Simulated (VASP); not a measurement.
Output of a VASP run:

**OUTCAR**
```
 ion  position               nearest neighbor table
   1  0.250  0.250  0.250-   3 2.71   3 2.71   3 2.71   3 2.71   2 3.12   2 3.12   2 3.12   2 3.12
                             2 3.12   2 3.12
   2  0.750  0.750  0.750-   3 2.71   3 2.71   3 2.71   3 2.71   1 3.12   1 3.12   1 3.12   1 3.12
                             1 3.12   1 3.12
   3  0.000  0.000  0.000-   2 2.71   2 2.71   2 2.71   1 2.71   1 2.71   1 2.71   2 2.71   1 2.71
  LATTYP: Found a face centered cubic cell.
 ALAT       =     6.2496101432
 Subroutine PRICEL returns:
 Original cell was already a primitive cell.
 Subroutine GETGRP returns: Found 48 space group operations
The static configuration has the point symmetry O_h .
The dynamic configuration has the point symmetry O_h .
 Subroutine INISYM returns: Found 48 space group operations
 Subroutine IBZKPT returns following result:
 Found     16 irreducible k-points:

 Following reciprocal coordinates:
            Coordinates               Weight
  0.000000  0.000000  0.000000      1.000000
  0.166667  0.000000  0.000000      8.000000
  0.333333  0.000000  0.000000      8.000000
  0.500000  0.000000  0.000000      4.000000
  0.166667  0.166667  0.000000      6.000000
  0.333333  0.166667  0.000000     24.000000
  0.500000  0.166667  0.000000     24.000000
 -0.333333  0.166667  0.000000     24.000000
 -0.166667  0.166667  0.000000     12.000000
  0.333333  0.333333  0.000000      6.000000
  0.500000  0.333333  0.000000     24.000000
 -0.333333  0.333333  0.000000     12.000000
  0.500000  0.500000  0.000000      3.000000
  0.500000  0.333333  0.166667     24.000000
 -0.333333  0.333333  0.166667     24.000000
 -0.333333  0.500000  0.166667     12.000000
   k-points           NKPTS =     16   k-points in BZ     NKDIM =     16   number of bands    NBANDS=     13
   number of dos      NEDOS =    301   number of ions     NIONS =      3
   total plane-waves  NPLWV =  46656
   dimension x,y,z NGX =    36 NGY =   36 NGZ =   36
   dimension x,y,z NGXF=    72 NGYF=   72 NGZF=   72
   ions per type =               2   1
   PREC   = accura    normal or accurate (medium, high low for compatibility)
   ISTART =      0    job   : 0-new  1-cont  2-samecut
   ICHARG =      2    charge: 1-file 2-atom 10-const
   ISPIN  =      1    spin polarized calculation?
   LNONCOLLINEAR =      F non collinear calculations
   LSORBIT =      F    spin-orbit coupling
   INIWAV =      1    electr: 0-lowe 1-rand  2-diag
   ENCUT  =  520.0 eV  38.22 Ry    6.18 a.u.   8.22  8.22  8.22*2*pi/ulx,y,z
   NELM   =    100;   NELMIN=  2; NELMDL= -5     # of ELM steps
   EDIFF  = 0.1E-06   stopping-criterion for ELM
   LREAL  =      F    real-space projection
   NLSPLINE    = F    spline interpolate recip. space projectors
   LMAXMIX     =    4 max onsite mixed and CHGCAR
   VOSKOWN=      0    Vosko Wilk Nusair interpolation
   EDIFFG = 0.1E-05   stopping-criterion for IOM
   NSW    =      0    number of steps for IOM
   NBLOCK =      1;   KBLOCK =      1    inner block; outer block
   IBRION =     -1    ionic relax: 0-MD 1-quasi-New 2-CG
   NFREE  =      0    steps in history (QN), initial steepest desc. (CG)
   ISIF   =      2    stress and relaxation
   ISYM   =      2    0-nonsym 1-usesym 2-fastsym
   TEIN   =    0.0    initial temperature
   TEBEG  =    0.0;   TEEND  =   0.0 temperature during run
   SMASS  =  -3.00    Nose mass-parameter (am)
   PSTRESS=    0.0 pullay stress
   NELECT =      18.0000    total number of electrons
   EFERMI =   0.00;   METHOD = LEGACY
   ISMEAR =     0;   SIGMA  =   0.05  broadening in eV -4-tet -1-fermi 0-gaus
   IALGO  =     38    algorithm
   LDIAG  =      T    sub-space diagonalisation (order eigenvalues)
   IMIX   =      4    mixing-type and parameters
     AMIX     =   0.40;   BMIX     =  1.00
     AMIX_MAG =   1.60;   BMIX_MAG =  1.00
     AMIN     =   0.10
   GGA     = BO    functional components
   VOSKOWN =     0    Vosko Wilk Nusair interpolation
   LHFCALC =     F    Hartree Fock is set to
   LHFONE  =     F    Hartree Fock one center treatment
   AEXX    =    0.0000 exact exchange contribution
...
```

### OSZICAR
```
       N       E                     dE             d eps       ncg     rms          rms(c)
DAV:   1     0.916916883389E+02    0.91692E+02   -0.93524E+03   441   0.243E+03
DAV:   2     0.876973294211E+01   -0.82922E+02   -0.79218E+02   431   0.462E+02
DAV:   3    -0.219580658860E+01   -0.10966E+02   -0.10828E+02   516   0.108E+02
DAV:   4    -0.249762368210E+01   -0.30182E+00   -0.30172E+00   471   0.185E+01
DAV:   5    -0.250437823206E+01   -0.67545E-02   -0.67542E-02   561   0.309E+00    0.348E+00
DAV:   6    -0.201846990310E+01    0.48591E+00   -0.78208E-01   511   0.599E+00    0.180E+00
DAV:   7    -0.193666429732E+01    0.81806E-01   -0.34740E-01   506   0.390E+00    0.586E-01
DAV:   8    -0.194135391444E+01   -0.46896E-02   -0.22791E-02   506   0.272E+00    0.153E-01
DAV:   9    -0.194153692336E+01   -0.18301E-03   -0.16302E-03   506   0.786E-01    0.250E-02
DAV:  10    -0.194156794851E+01   -0.31025E-04   -0.64037E-05   436   0.823E-02    0.119E-02
DAV:  11    -0.194157363948E+01   -0.56910E-05   -0.11087E-05   491   0.274E-02    0.197E-03
DAV:  12    -0.194157387530E+01   -0.23582E-06   -0.53165E-07   506   0.695E-03    0.119E-03
DAV:  13    -0.194157381791E+01    0.57394E-07   -0.91784E-08   343   0.300E-03
   1 F= -.19415738E+01 E0= -.19415722E+01  d E =-.329736E-05
```

OUTCAR:
```
------------------------ aborting loop because EDIFF is reached ----------------------------------------
  FORCE on cell =-STRESS in cart. coord.  units (eV):
  Direction    XX          YY          ZZ          XY          YZ          ZX
  --------------------------------------------------------------------------------------
  Total        1.3742153      1.3742153      1.3742153      0.0000000     -0.0000000      0.0000000
  in kB       36.0800038     36.0800038     36.0800038      0.0000000     -0.0000000      0.0000000
  external PRESSURE =      36.0800038 kB  Pullay stress =       0.0000000 kB
  volume of cell :       61.02
      direct lattice vectors                 reciprocal lattice vectors
     0.000000000  3.124805072  3.124805072    -0.160009981  0.160009981  0.160009981
     3.124805072  0.000000000  3.124805072     0.160009981 -0.160009981  0.160009981
     3.124805072  3.124805072  0.000000000     0.160009981  0.160009981 -0.160009981
  FREE ENERGIE OF THE ION-ELECTRON SYSTEM (eV)
  ---------------------------------------------------
  free  energy   TOTEN  =        -1.9415738179 eV

  energy  without entropy=       -1.9415705206  energy(sigma->0) =       -1.94157217
```
(Selected blocks of OUTCAR.)

POSCAR:
```
Mg2Ge
1
    0.0000000000     3.1248050716     3.1248050716
    3.1248050716     0.0000000000     3.1248050716
    3.1248050716     3.1248050716     0.0000000000
Mg Ge
2 1
Direct
  0.2500000000   0.2500000000   0.2500000000
  0.7500000000   0.7500000000   0.7500000000
  0.0000000000   0.0000000000   0.0000000000
```

Question: Reconstruct the remaining input files.

Answer: One answer among several that fit: the input of the run itself, optB88-vdW, plane waves, VASP's PBE PAW potentials (set 64).

KPOINTS:
```
Automatic
0
gamma
6 6 6
0 0 0
```

### INCAR
```
SYSTEM = Mg2Ge
PREC = Accurate
ENCUT = 520
EDIFF = 1E-7
NELM = 100
ALGO = Normal
LREAL = .FALSE.
LASPH = .TRUE.
ISMEAR = 0
SIGMA = 0.05
GGA = BO
PARAM1 = 0.1833333333
PARAM2 = 0.22
LUSE_VDW = .TRUE.
AGGAC = 0.0
LMAXMIX = 4
LWAVE = .FALSE.
LCHARG = .FALSE.
ISIF = 2
```

POTCAR, in this order: Mg Ge_d (PBE.64 set). Program: vasp_std.

The compound is Mg2Ge in the antifluorite structure. This cell is one point of a volume scan, at 0.94 of the reference volume.
